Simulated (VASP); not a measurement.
Here is a VASP 6.6.1 calculation.

File INCAR:

```
SYSTEM = H2CF4
PREC     = Accurate       ! precision mode
ENCUT    = 520            ! plane-wave cutoff, eV
EDIFF    = 1E-5           ! SCF threshold, eV
ISMEAR   = -1             ! smearing method
SIGMA    = 0.05           ! smearing width, eV
LREAL    = Auto         
LASPH    = .True.         ! aspherical terms in the spheres
NELM     = 60             ! most SCF steps
ALGO     = Normal         ! electronic algorithm
ISIF     = 2              ! what is computed and relaxed
LWAVE    = .False.        ! write WAVECAR
LCHARG   = .False.        ! write CHGCAR
GGA      = PE             ! functional
IVDW     = 12             ! dispersion correction
IBRION   = 0              ! ionic algorithm
NSW      = 40             ! ionic steps
POTIM    = 0.5            ! step
TEBEG    = 250.0        
TEEND    = 250.0        
ISYM     = 0            
NELMIN   = 4            
RANDOM_SEED= 420092 0 0   
MDALGO   = 3            
LANGEVIN_GAMMA= 20 20 20
```

Contents of KPOINTS:

```
Automatic mesh
0
Gamma
  1 1 1
  0 0 0
```

POSCAR

```
H2CF4
1.0
    6.8873110000      0.0000000000      0.0000000000
    0.0000000000      6.8873110000      0.0000000000
    0.0000000000      0.0000000000      6.8873110000
H C F
6 3 12
Direct
    0.3218150200      0.3651771700      0.5577389300
    0.2770559900      0.4643665700      0.5572256600
    0.8925018600      0.2909853700      0.1240278100
    0.9093682500      0.3355128200      0.0260986300
    0.7742649500      0.3663293000      0.6372976000
    0.7553665400      0.4701201100      0.6107294600
    0.0885774500      0.9182947200      0.4606152600
    0.6308935700      0.8927443600     -0.0469603600
    0.3744513500      0.4083889100      0.1175717900
    0.2750769400      0.9273337000      0.5141775900
   -0.0027524000      1.0801207400      0.5166946600
    0.0770401200      0.9011618600      0.2680720500
    0.0049773000      0.7645663000      0.5445696900
    0.6560963200      0.9411523500      0.1392147700
    0.4463873500      0.8394752200     -0.0749876200
    0.6714728900      1.0450396000     -0.1600929500
    0.7488085900      0.7456442500     -0.0919081500
    0.5379932200      0.4715881100      0.2006016400
    0.2298438100      0.5302333000      0.1590315300
    0.3982432600      0.3987687700     -0.0746370300
    0.3321168100      0.2315962600      0.1855567400
```

Potentials or basis: VASP PAW PBE potentials, release 64 (H, C, F).

Run with:

```console
$ cat potpaw_PBE.64/H/POTCAR potpaw_PBE.64/C/POTCAR potpaw_PBE.64/F/POTCAR > POTCAR
$ mpirun -np 1 vasp_gam > vasp.out
```

Predict the dispersion energy per atom.

-0.027 eV.

The path:
```tsv
step	potential energy change (eV)	largest force (eV/Å)	pressure (GPa)	volume (Å³)	temperature (K)
1	0.0000	0.4552	1.13	326.70	252
2	0.0093	0.6284	0.98	326.70	251
3	0.0319	1.1076	0.85	326.70	242
4	0.0593	1.4188	0.75	326.70	227
5	0.0762	1.5236	0.70	326.70	211
6	0.0823	1.4857	0.69	326.70	203
7	0.0768	1.2457	0.70	326.70	205
8	0.0683	1.0925	0.76	326.70	204
9	0.0720	1.1977	0.87	326.70	199
10	0.0986	1.2794	0.98	326.70	199
11	0.1445	1.6053	1.09	326.70	192
12	0.1839	2.0330	1.13	326.70	177
13	0.2000	1.9836	1.09	326.70	175
14	0.1961	1.6160	0.97	326.70	184
15	0.1837	1.6925	0.77	326.70	190
16	0.1852	1.7252	0.53	326.70	190
17	0.2087	1.7382	0.28	326.70	182
18	0.2457	1.7334	0.05	326.70	168
19	0.2845	1.6958	-0.12	326.70	151
20	0.3147	1.7586	-0.27	326.70	139
21	0.3185	1.6801	-0.37	326.70	145
22	0.2933	1.5350	-0.40	326.70	164
23	0.2596	1.5433	-0.36	326.70	184
24	0.2469	1.5511	-0.29	326.70	192
25	0.2664	1.5578	-0.19	326.70	188
26	0.3120	1.7949	-0.11	326.70	175
27	0.3554	2.4189	-0.10	326.70	161
28	0.3648	2.4647	-0.17	326.70	152
29	0.3326	1.8769	-0.37	326.70	150
30	0.2898	1.5154	-0.63	326.70	160
31	0.2727	1.4762	-0.92	326.70	168
32	0.2933	1.4305	-1.16	326.70	161
33	0.3360	1.4905	-1.36	326.70	148
34	0.3796	1.7645	-1.49	326.70	137
35	0.4081	1.8515	-1.56	326.70	128
36	0.4103	1.7886	-1.56	326.70	135
37	0.3852	1.5508	-1.49	326.70	154
38	0.3423	1.4421	-1.34	326.70	174
39	0.3109	1.4315	-1.13	326.70	190
40	0.3122	1.4513	-0.86	326.70	194
```

Caveat: the k points lie up to 0.91 Å⁻¹ apart.

The PBE+D3(BJ) dynamics run behind this (21 atoms in its input) took 9.9 min of wall time on one MPI rank of Intel Xeon Platinum 8488C (Sapphire Rapids). The host was shared with other jobs.
